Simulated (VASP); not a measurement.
Output of a VASP run:

OSZICAR:
```
       N       E                     dE             d eps       ncg     rms          rms(c)
DAV:   1     0.797619213885E+02    0.79762E+02   -0.86896E+03   608   0.997E+02
DAV:   2    -0.278608395044E+01   -0.82548E+02   -0.79329E+02   704   0.218E+02
DAV:   3    -0.582523295612E+01   -0.30391E+01   -0.30358E+01   626   0.370E+01
DAV:   4    -0.584018915874E+01   -0.14956E-01   -0.14956E-01   668   0.328E+00
DAV:   5    -0.584035067594E+01   -0.16152E-03   -0.16152E-03   644   0.319E-01    0.261E+00
DAV:   6    -0.557247853451E+01    0.26787E+00   -0.46492E-01   634   0.369E+00    0.152E+00
DAV:   7    -0.554374241342E+01    0.28736E-01   -0.15032E-01   578   0.185E+00    0.842E-01
DAV:   8    -0.554449155745E+01   -0.74914E-03   -0.18594E-02   614   0.979E-01    0.135E-01
DAV:   9    -0.554431023058E+01    0.18133E-03   -0.15416E-03   646   0.222E-01    0.795E-02
DAV:  10    -0.554446535039E+01   -0.15512E-03   -0.35417E-04   572   0.106E-01    0.221E-02
DAV:  11    -0.554446146126E+01    0.38891E-05   -0.40533E-05   638   0.453E-02    0.540E-03
DAV:  12    -0.554446224745E+01   -0.78618E-06   -0.33454E-06   596   0.116E-02
   1 F= -.55444622E+01 E0= -.55444622E+01  d E =-.554446E+01
       N       E                     dE             d eps       ncg     rms          rms(c)
DAV:   1    -0.554913998671E+01   -0.46785E-02   -0.86040E-02   560   0.244E+00    0.383E-01
DAV:   2    -0.554529562711E+01    0.38444E-02   -0.76584E-03   560   0.674E-01    0.123E-01
DAV:   3    -0.554471551097E+01    0.58012E-03   -0.21316E-03   560   0.365E-01    0.899E-02
DAV:   4    -0.554469528840E+01    0.20223E-04   -0.48907E-05   578   0.492E-02    0.825E-03
DAV:   5    -0.554469381140E+01    0.14770E-05   -0.13131E-05   584   0.273E-02    0.446E-03
DAV:   6    -0.554469377652E+01    0.34887E-07   -0.64917E-07   298   0.671E-03
   2 F= -.55446938E+01 E0= -.55446938E+01  d E =-.231529E-03
       N       E                     dE             d eps       ncg     rms          rms(c)
DAV:   1    -0.554559043939E+01   -0.89663E-03   -0.16731E-02   560   0.108E+00    0.168E-01
DAV:   2    -0.554484758034E+01    0.74286E-03   -0.14909E-03   560   0.297E-01    0.539E-02
DAV:   3    -0.554473545897E+01    0.11212E-03   -0.41248E-04   560   0.161E-01    0.393E-02
DAV:   4    -0.554472973056E+01    0.57284E-05   -0.95493E-06   566   0.217E-02    0.354E-03
DAV:   5    -0.554472944092E+01    0.28964E-06   -0.23574E-06   298   0.118E-02
   3 F= -.55447294E+01 E0= -.55447294E+01  d E =-.267193E-03
```

**OUTCAR**
```
------------------------ aborting loop because EDIFF is reached ----------------------------------------
  FORCE on cell =-STRESS in cart. coord.  units (eV):
  Direction    XX          YY          ZZ          XY          YZ          ZX
  --------------------------------------------------------------------------------------
  Total        0.0040664      0.0040664      0.0040664     -0.0000000      0.0000000      0.0000000
  in kB        0.0983323      0.0983323      0.0983323     -0.0000000      0.0000000      0.0000000
  external PRESSURE =       0.0983323 kB  Pullay stress =       0.0000000 kB
  volume of cell :       66.26
      direct lattice vectors                 reciprocal lattice vectors
     4.046446747  0.000000000 -0.000000000     0.247130399  0.000000000  0.000000000
    -0.000000000  4.046446747  0.000000000    -0.000000000  0.247130399 -0.000000000
    -0.000000000  0.000000000  4.046446747     0.000000000 -0.000000000  0.247130399
  FREE ENERGIE OF THE ION-ELECTRON SYSTEM (eV)
  ---------------------------------------------------
  free  energy   TOTEN  =        -5.5447294409 eV

  energy  without entropy=       -5.5447294409  energy(sigma->0) =       -5.54472944

 reached required accuracy - stopping structural energy minimisation
```
(Selected blocks of OUTCAR.)

File POSCAR:
```
TlBr
1
    4.0369468596    -0.0000000000     0.0000000000
    0.0000000000     4.0369468596     0.0000000000
   -0.0000000000     0.0000000000     4.0369468596
Tl Br
1 1
Direct
  0.0000000000   0.0000000000   0.0000000000
  0.5000000000   0.5000000000   0.5000000000
```

### Question
Reconstruct the remaining input files.

### Answer
Several could match; the one computed here: the input of the run itself, PBE GGA, plane waves, VASP's PBE PAW potentials (set 64).

### INCAR
```
SYSTEM = TlBr
PREC = Accurate
ENCUT = 400
EDIFF = 1E-6
NELM = 100
ALGO = Normal
LREAL = .FALSE.
LASPH = .TRUE.
ISMEAR = 0
SIGMA = 0.05
GGA = PE
LMAXMIX = 4
LWAVE = .FALSE.
LCHARG = .FALSE.
IBRION = 2
ISIF = 3
NSW = 60
EDIFFG = -0.01
```

### KPOINTS
```
Automatic mesh
0
gamma
6 6 6
0 0 0
```

POTCAR, in this order: Tl_d Br (PBE.64 set). Program: vasp_std.

The structure was generated: TlBr was put into the CsCl type type (Pm-3m), which need not be its known phase. This run relaxes it. Symmetry was kept, so distortions that lower it aren't found. The start is the result of an earlier pass.
